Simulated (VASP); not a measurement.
Here is the system:

```xyz
2
Lattice="0.0000 3.0929 3.0929 3.0929 0.0000 3.0929 3.0929 3.0929 0.0000" Properties=species:S:1:pos:R:3 pbc="T T T"
In     0.0000     0.0000     0.0000
As     1.5465     1.5465     1.5465
```

The numbers are results of PBE GGA, VASP's PBE PAW potentials (set 64) (plane waves; VASP), not measurements. Run with 480 eV cut-off, 10×10×10 Γ-centred mesh, first-order Methfessel-Paxton smearing of 0.10 eV, potentials In_d As.

Stress in GPa, positive for a compressed cell; the cube axes lie along x, y and z, and the ions stay on their sites.

| strain | σxx | σyy | σzz |
|---|---|---|---|
| none | 0.07 | 0.07 | 0.07 |
| εxx = +1.0 % | -0.62 | -0.30 | -0.30 |
| εxx = -1.0 %, εyy = -1.0 %, εzz = -1.0 % | 1.66 | 1.66 | 1.66 |
| εxx = -0.5 % | 0.43 | 0.27 | 0.27 |
| εzz = +1.5 % | -0.47 | -0.47 | -0.97 |

Q: Fit C11 and C12 to these rows, and predict the stress for εyy = +1.5 %, εzz = +1.5 %.

A: Least squares on Δσ_i = −C11 ε_i − C12 (ε_j + ε_k) over all components shown gives C11 = 73 GPa and C12 = 41 GPa, and so σxx, σyy, σzz = -1.15, -1.64, -1.64 GPa. The run gave -0.97, -1.45, -1.45 GPa; the difference holds the non-linear terms and numerical noise.

Left out are shears, moved atoms, failed runs and, from the fit, strains over 2.5 %.

The compound is InAs in the zinc blende structure.
